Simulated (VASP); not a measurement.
Computed with PBEsol GGA, VASP's PBE PAW potentials (set 64) (plane waves; VASP).

The input files of a VASP run:

POSCAR:
```
BaSn2
1.0
  4.7084774084   0.0000000000   0.0000000000
 -2.3542387042   4.0776615177   0.0000000000
  0.0000000000   0.0000000000   5.3945438757
Ba Sn
1 2
Cart
  4.7084774084   0.0000000000   2.6972719379
  2.3542410584   1.3592191467   4.8410745991
 -0.0000023542   2.7184423710   0.5534692766
```

**KPOINTS**
```
k-points along high-symmetry lines
10
Line-mode
Reciprocal
  0.000000   0.000000   0.000000 ! GAMMA
  0.500000   0.000000   0.000000 ! M

  0.500000   0.000000   0.000000 ! M
  0.333333   0.333333   0.000000 ! K

  0.333333   0.333333   0.000000 ! K
  0.000000   0.000000   0.000000 ! GAMMA

  0.000000   0.000000   0.000000 ! GAMMA
  0.000000   0.000000   0.500000 ! A

  0.000000   0.000000   0.500000 ! A
  0.500000   0.000000   0.500000 ! L

  0.500000   0.000000   0.500000 ! L
  0.333333   0.333333   0.500000 ! H

  0.333333   0.333333   0.500000 ! H
  0.000000   0.000000   0.500000 ! A

  0.500000   0.000000   0.500000 ! L
  0.500000   0.000000   0.000000 ! M

  0.333333   0.333333   0.500000 ! H
  0.333333   0.333333   0.000000 ! K
```

**INCAR**
```
SYSTEM = BaSn2
PREC = Accurate
ENCUT = 400
EDIFF = 1E-7
NELM = 100
ALGO = Normal
LREAL = .FALSE.
LASPH = .TRUE.
ISMEAR = 0
SIGMA = 0.05
GGA = PS
LMAXMIX = 4
LWAVE = .FALSE.
LCHARG = .FALSE.
LORBIT = 11
ICHARG = 11
```

POTCAR, in this order: Ba_sv Sn_d (PBE.64 set). Program: vasp_std. Read from the step before: CHGCAR.

Output

### OSZICAR
```
       N       E                     dE             d eps       ncg     rms          rms(c)
DAV:   1     0.328741762480E+03    0.32874E+03   -0.16918E+04  4168   0.181E+03
DAV:   2     0.256455599589E+02   -0.30310E+03   -0.29932E+03  4383   0.452E+02
DAV:   3    -0.106995267413E+02   -0.36345E+02   -0.35939E+02  6166   0.158E+02
DAV:   4    -0.118902905663E+02   -0.11908E+01   -0.11873E+01  5504   0.298E+01
DAV:   5    -0.119291647729E+02   -0.38874E-01   -0.38872E-01  6152   0.442E+00
DAV:   6    -0.119300253539E+02   -0.86058E-03   -0.86057E-03  5547   0.576E-01
DAV:   7    -0.119300469618E+02   -0.21608E-04   -0.21607E-04  6214   0.938E-02
DAV:   8    -0.119300474081E+02   -0.44635E-06   -0.44670E-06  5689   0.134E-02
DAV:   9    -0.119300474209E+02   -0.12727E-07   -0.12181E-07  4383   0.231E-03
   1 F= -.11930047E+02 E0= -.11929195E+02  d E =-.170572E-02
```

**OUTCAR**
```
 val. band max:        5.1042966038   @ k =   0.0370   0.0370   0.5000

 cond. band min:       5.1138102546   @ k =   0.5000   0.0000   0.0000



 k-point     1 :       0.0000    0.0000    0.0000
  band No.  band energies     occupation
      1     -23.0488      2.00000
      2     -16.3036      2.00000
      3     -16.3036      2.00000
      4     -16.2001      2.00000
      5     -16.2001      2.00000
      6     -16.0998      2.00000
      7     -16.0815      2.00000
      8     -16.0197      2.00000
      9     -16.0197      2.00000
     10     -15.9850      2.00000
     11     -15.9850      2.00000
     12      -8.4182      2.00000
     13      -8.1516      2.00000
     14      -8.1516      2.00000
     15      -4.5861      2.00000
     16       1.3743      2.00000
     17       3.7880      2.00000
     18       3.7881      2.00000
     19       3.9240      2.00000
     20       5.4172      0.00000
     21       7.2979      0.00000
     22       7.2979      0.00000
     23       7.8734      0.00000

 k-point     2 :       0.0556    0.0000    0.0000
  band No.  band energies     occupation
      1     -23.0483      2.00000
      2     -16.3042      2.00000
      3     -16.3031      2.00000
      4     -16.1989      2.00000
      5     -16.1980      2.00000
      6     -16.0995      2.00000
      7     -16.0834      2.00000
      8     -16.0216      2.00000
      9     -16.0206      2.00000
     10     -15.9841      2.00000
     11     -15.9841      2.00000
     12      -8.4156      2.00000
     13      -8.1632      2.00000
     14      -8.1537      2.00000
     15      -4.5534      2.00000
     16       1.2738      2.00000
     17       3.7429      2.00000
     18       3.7705      2.00000
     19       3.9600      2.00000
     20       5.5313      0.00000
     21       6.9889      0.00000
     22       7.2565      0.00000
     23       8.0157      0.00000

 k-point     3 :       0.1111    0.0000    0.0000
  band No.  band energies     occupation
...
```

The density is held fixed in this step, so its total energy and stress have no physical meaning. Unless said otherwise, spin-orbit coupling is left out, though it shifts the bands of the heavy elements here.

The structure comes from a computed database's BaSn2 entry (P-3m1); how it stands against other phases isn't given here. It was relaxed first.
